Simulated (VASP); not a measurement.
```
ErN
1.0
    0.00000     2.40880     2.40880
    2.40880     0.00000     2.40880
    2.40880     2.40880     0.00000
Er N
1 1
Direct
  0.00000   0.00000   0.00000
  0.50000   0.50000   0.50000
```

All values below come from PBE GGA, VASP's PBE PAW potentials (set 64) (plane waves; VASP). Numerical set-up: 520 eV cut-off, 9×9×9 Γ-centred mesh, Gaussian smearing of 0.050 eV, potentials Er_3 N.

The 4f electrons are frozen in the core of the lanthanide potential, so 4f levels, which can set the real gap, and their magnetism are missing.

Problem. What does the run give for the energy per atom (σ→0), pressure?

Solution. 
```
Property                       Result
---------------------  --------------
energy per atom (σ→0)  -8.198 eV/atom
pressure                    29.1 kbar
```

The absolute energy has meaning only against runs of the same code, potentials and settings.

The structure comes from a computed database's ErN entry (Fm-3m); how it stands against other phases isn't given here. The cell was not relaxed at this level.
